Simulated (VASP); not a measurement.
# KRbBr2 (R-3m) in VASP: further runs, part 2 of 2

VASP 6.6.1. Earlier steps stand in the parts before.

## 3. G0W0 quasiparticle levels, PBE

File POSCAR:

```
KRbBr2
1.0
    2.3890605861      1.3793247725      7.8217953304
   -2.3890605861      1.3793247725      7.8217953304
    0.0000000000     -2.7586495450      7.8217953304
K Rb Br
1 1 2
Direct
    1.0000000000      0.0000000000      0.0000000000
    0.5000000000      0.5000000000      0.5000000000
    0.2542253053      0.2542253053      0.2542253053
    0.7457746947      0.7457746947      0.7457746947
```

File INCAR.step1:

```
  PREC = Accurate
  ENCUT = 500
  EDIFF = 1E-8
  ISMEAR = 0
  SIGMA = 0.01
  LREAL = False
  LASPH = True
  NELM = 60
  ALGO = Normal
  LWAVE = True
  LCHARG = False
  GGA = PE
```

File INCAR.step2:

```
  PREC = Accurate
  ENCUT = 500
  EDIFF = 1E-8
  ISMEAR = 0
  SIGMA = 0.01
  LREAL = False
  LASPH = True
  NELM = 1
  ALGO = Exact
  LWAVE = True
  LCHARG = False
  GGA = PE
  NBANDS = 267
  LOPTICS = True
  ISTART = 1
```

File INCAR.step3:

```
  PREC = Accurate
  ENCUT = 500
  EDIFF = 1E-8
  ISMEAR = 0
  SIGMA = 0.01
  LREAL = False
  LASPH = True
  ALGO = EVGW0
  LWAVE = False
  LCHARG = False
  GGA = PE
  NELMGW = 1
  NBANDS = 267
  ENCUTGW = 80.0
  NOMEGA = 48
  PRECFOCK = Fast
  ISTART = 1
  NBANDSGW = 24
```

File KPOINTS:

```
Automatic mesh
0
Gamma
  4 4 4
```

Potentials or basis: VASP PAW PBE potentials, release 64 (K_sv_GW, Rb_sv_GW, Br_GW).

Launch:

```sh
$ cat potpaw_PBE.64/K_sv_GW/POTCAR potpaw_PBE.64/Rb_sv_GW/POTCAR potpaw_PBE.64/Br_GW/POTCAR > POTCAR
$ cp INCAR.step1 INCAR
$ mpirun -np 1 vasp_std > vasp.out
$ cp INCAR.step2 INCAR
$ mpirun -np 1 vasp_std > vasp.out
$ cp INCAR.step3 INCAR
$ mpirun -np 1 vasp_std > vasp.out
```

OUTCAR:

```text
PREC = Accurate
   ENCUT = 500
   EDIFF = 1E-8
   ISMEAR = 0
   LREAL = False
   LASPH = True
   GGA = PE
   NELMGW = 1
   ENCUTGW = 80.0
   PRECFOCK = Fast
   ISTART = 1

 ion  position               nearest neighbor table
   1  0.000  0.000  0.000-
   2  0.500  0.500  0.500-
   3  0.254  0.254  0.254-
   4  0.746  0.746  0.746-

  LATTYP: Found a trigonal (rhomboedric) cell.
 ALAT       =     8.2940116652
 COS(alpha) =     0.8340584895

  Lattice vectors:

 A1 = (   2.3890605861,   1.3793247725,   7.8217953304)
 A2 = (  -2.3890605861,   1.3793247725,   7.8217953304)
 A3 = (   0.0000000000,  -2.7586495450,   7.8217953304)

Analysis of symmetry for initial positions (statically):
=====================================================================
 Subroutine PRICEL returns:
 Original cell was already a primitive cell.

 Routine SETGRP: Setting up the symmetry group for a
 trigonal (rhombohedral) supercell.

 Subroutine GETGRP returns: Found 12 space group operations
 (whereof 12 operations were pure point group operations)
 out of a pool of 12 trial point group operations.

The static configuration has the point symmetry D_3d.

Analysis of symmetry for dynamics (positions and initial velocities):
=====================================================================
 Subroutine PRICEL returns:
 Original cell was already a primitive cell.

 Routine SETGRP: Setting up the symmetry group for a
 trigonal (rhombohedral) supercell.

 Subroutine GETGRP returns: Found 12 space group operations
 (whereof 12 operations were pure point group operations)
 out of a pool of 12 trial point group operations.

The dynamic configuration has the point symmetry D_3d.

 Subroutine INISYM returns: Found 12 space group operations
 (whereof 12 operations are pure point group operations),
 and found     1 'primitive' translations

----------------------------------------------------------------------------------------

                                     Primitive cell

  volume of cell :     154.6505

  direct lattice vectors                    reciprocal lattice vectors
     2.389060586  1.379324772  7.821795330     0.209287283  0.120832069  0.042615962
    -2.389060586  1.379324772  7.821795330    -0.209287283  0.120832069  0.042615962
     0.000000000 -2.758649545  7.821795330     0.000000000 -0.241664139  0.042615962

  length of vectors
     8.294011665  8.294011665  8.294011665     0.245392902  0.245392902  0.245392902

  position of ions in fractional coordinates (direct lattice)
     0.000000000  0.000000000  0.000000000
     0.500000000  0.500000000  0.500000000
     0.254225305  0.254225305  0.254225305
     0.745774695  0.745774695  0.745774695

  ion indices of the primitive-cell ions
   primitive index   ion index
                 1           1
                 2           2
                 3           3
                 4           4

----------------------------------------------------------------------------------------

 KPOINTS: Automatic mesh

Automatic generation of k-mesh.
 Grid dimensions read from file:
 generate k-points for:    4    4    4

 Generating k-lattice:

  Cartesian coordinates                     Fractional coordinates (reciprocal lattice)
     0.052321821  0.030208017  0.010653991     0.250000000 -0.000000000  0.000000000
    -0.052321821  0.030208017  0.010653991    -0.000000000  0.250000000  0.000000000
     0.000000000 -0.060416035  0.010653991     0.000000000  0.000000000  0.250000000

  Length of vectors
     0.061348225  0.061348225  0.061348225

  Shift w.r.t. Gamma in fractional coordinates (k-lattice)
     0.000000000  0.000000000  0.000000000

 Subroutine IBZKPT returns following result:
 ===========================================

 Found     13 irreducible k-points:

 Following reciprocal coordinates:
            Coordinates               Weight
  0.000000  0.000000  0.000000      1.000000
  0.250000 -0.000000  0.000000      6.000000
  0.500000 -0.000000  0.000000      3.000000
  0.250000  0.250000  0.000000      6.000000
  0.500000  0.250000  0.000000     12.000000
 -0.250000  0.250000  0.000000      6.000000
  0.500000  0.500000  0.000000      3.000000
  0.250000  0.250000  0.250000      2.000000
  0.500000  0.250000  0.250000      6.000000
 -0.250000  0.250000  0.250000      6.000000
  0.500000  0.500000  0.250000      6.000000
 -0.250000  0.500000  0.250000      6.000000
  0.500000  0.500000  0.500000      1.000000
   k-points           NKPTS =     13   k-points in BZ     NKDIM =     64   number of bands    NBANDS=    267
   number of dos      NEDOS =    301   number of ions     NIONS =      4
   total plane-waves  NPLWV = 216000
   dimension x,y,z NGX =    60 NGY =   60 NGZ =   60
   dimension x,y,z NGXF=   120 NGYF=  120 NGZF=  120
   ions per type =               1   1   2
   NGX,Y,Z   is equivalent  to a cutoff of  12.03, 12.03, 12.03 a.u.
   NGXF,Y,Z  is equivalent  to a cutoff of  24.05, 24.05, 24.05 a.u.
 SYSTEM =  unknown system
   PREC   = accura    normal or accurate (medium, high low for compatibility)
   ISTART =      1    job   : 0-new  1-cont  2-samecut
   ICHARG =      0    charge: 1-file 2-atom 10-const
   ISPIN  =      1    spin polarized calculation?
   LNONCOLLINEAR =      F non collinear calculations
   LSORBIT =      F    spin-orbit coupling
   LASPH  =      T    aspherical Exc in radial PAW
   ENCUT  =  500.0 eV  36.75 Ry    6.06 a.u.  15.12 15.12 15.12*2*pi/ulx,y,z
   NELM   =     60;   NELMIN=  2; NELMDL=  0     # of ELM steps
   EDIFF  = 0.1E-07   stopping-criterion for ELM
   LREAL  =      F    real-space projection
   EDIFFG = 0.1E-06   stopping-criterion for IOM
   NSW    =      0    number of steps for IOM
   IBRION =     -1    ionic relax: 0-MD 1-quasi-New 2-CG
   NFREE  =      0    steps in history (QN), initial steepest desc. (CG)
   ISIF   =      0    stress and relaxation
   ISYM   =      3    0-nonsym 1-usesym 2-fastsym
   POTIM  = 0.5000    time-step for ionic-motion
   TEBEG  =    0.0;   TEEND  =   0.0 temperature during run
   PSTRESS=    0.0 pullay stress
   NELECT =      32.0000    total number of electrons
   NUPDOWN=      -1.0000    fix difference up-down
   EMIN   =  10.00;   EMAX   =-10.00  energy-range for DOS
   EFERMI =   0.00;   METHOD = LEGACY
   ISMEAR =     0;   SIGMA  =   0.01  broadening in eV -4-tet -1-fermi 0-gaus
   EFERMI_NEDOS =   21; number of points for ismear=-14 and -15
   IALGO  =     38    algorithm
   IMIX   =      4    mixing-type and parameters
     AMIX     =   0.40;   BMIX     =  1.00
     AMIX_MAG =   1.60;   BMIX_MAG =  1.00
  volume/ion in A,a.u.               =      38.66       260.91
  Fermi-wavevector in a.u.,A,eV,Ry     =   0.968295  1.829812 12.756757  0.937595
  Thomas-Fermi vector in A             =   2.098252
   LORBIT       =      0    0 simple, 1 ext, 2 COOP (PROOUT), +10 PAW based schemes
   GGA     = PE    functional components
   LHFCALC =     T    Hartree Fock is set to
   PRECFOCK=fast      Normal, Fast or Accurate (Low or Medium for compatibility)
   ENCUT4O =  -1.0   cutoff for four orbital integrals eV
   NKREDX  =     1    reduce k-point grid by
   NKREDY  =     1    reduce k-point grid by
   NKREDZ  =     1    reduce k-point grid by
   AEXX    =    1.0000 exact exchange contribution
   HFSCREEN=    0.0000 screening length (either q_TF or 0.3 A-1)
   HFSCREENC=   0.0000 screening length for correlation (either q_TF or 0.3 A-1)
   ENCUTFOCK=  -1.0 apply spherical cutoff to Coloumb kernel
   IVDW    =     0    specifies the selected vdW correction
   LEPSILON=     F    determine dielectric tensor
   LRPA    =     F    only Hartree local field effects (RPA)
   LRPAFORCE           =     F    calculate RPA forces
   ENCUTGW             =  80.0    cutoff for response function in eV
   ENCUTGWSOFT         =  64.0    soft cutoff for Coulomb kernel in GW response function in eV
   ENCUTLF             =  -1.0    cutoff for local field effects
   NELMGW              =     1    number of iterations in solving QP/BSE equation
   NELMHF              =     1    number of iterations in the inner HF iteration
   NKREDLFX            =     1    NKREDLFY  =   1   NKREDLFZ  =   1
 non-spin polarized calculation
 Gauss-broadening in eV      SIGMA  =   0.01
  energy-cutoff  :      500.00
  volume of cell :      154.65
 maximum number of plane-waves:      3935
  NGX = 32; NGY = 32; NGZ = 32
   NGX = 31   NGY = 31   NGZ = 31
 maximum number of plane-waves:       264
 NGX is ok and might be reduce to    28

 QP shifts <psi_nk| G(iteration)W_0 |psi_nk>: iteration 1
 for sc-GW calculations column KS-energies equals QP-energies in previous step
 and V_xc(KS)=  KS-energies - (<T + V_ion + V_H > + <T+V_H+V_ion>^1  + <V_x>^1)

 k-point   1 :       0.0000    0.0000    0.0000
  band No.  KS-energies  QP-energies   sigma(KS)   V_xc(KS)     V^pw_x(r,r')   Z            occupation Imag(sigma)

      1     -28.7276     -30.8802     -21.8857     -18.5274     -30.7448       0.6410       2.0000       0.6764
      2     -25.4354     -26.8951     -18.6835     -16.4896     -26.9236       0.6653       2.0000       1.0899
      3     -13.2716     -14.7344     -16.2872     -14.2252     -22.3402       0.7094       2.0000       1.1922
      4     -13.1653     -14.4556     -15.7799     -13.9713     -22.1690       0.7135       2.0000       1.3353
      5     -12.2074     -15.1447     -21.4389     -17.7938     -24.6395       0.8058       2.0000       0.1424
      6     -12.2074     -15.1447     -21.4389     -17.7938     -24.6395       0.8058       2.0000       0.1424
[... 16 lines left out ...]
     23       7.3305       8.9167      -7.3905      -9.2711      -4.3739       0.8434       0.0000      -0.0954
     24       7.3305       8.9167      -7.3905      -9.2711      -4.3739       0.8434       0.0000      -0.0954

 k-point   2 :       0.2500   -0.0000    0.0000
  band No.  KS-energies  QP-energies   sigma(KS)   V_xc(KS)     V^pw_x(r,r')   Z            occupation Imag(sigma)
[... 309 lines left out ...]
      1     -28.7277     -30.8793     -21.8857     -18.5274     -30.7448       0.6407       2.0000       0.6764
      2     -25.4354     -26.8944     -18.6835     -16.4896     -26.9235       0.6650       2.0000       1.0900
      3     -13.2473     -14.7054     -16.3102     -14.2637     -22.3781       0.7125       2.0000       1.2035
      4     -13.1928     -14.4975     -15.7838     -13.9454     -22.1391       0.7097       2.0000       1.3170
      5     -12.2074     -15.1360     -21.4389     -17.7938     -24.6395       0.8034       2.0000       0.1424
      6     -12.2074     -15.1360     -21.4389     -17.7938     -24.6395       0.8034       2.0000       0.1424
[... 16 lines left out ...]
     23       7.2959       8.7903      -6.6903      -8.4678      -3.6463       0.8407       0.0000      -0.1060
     24       7.2959       8.7903      -6.6903      -8.4678      -3.6463       0.8407       0.0000      -0.1060
```

Wall time 61 min (1 thread of Intel Xeon 6975P-C (Granite Rapids), shared host); peak memory 4.5 GiB.

Results:

```
Quasiparticle gap                                   : 6.66 eV
Least direct quasiparticle gap                      : 6.66 eV
Band gap of the starting levels on the mesh         : 4.33 eV
Least direct gap of the starting levels on the mesh : 4.33 eV
```

Caveat: the k points lie up to 0.39 Å⁻¹ apart; bands, screening cutoff and mesh are small and nothing is extrapolated, so the quasiparticle values aren't converged.
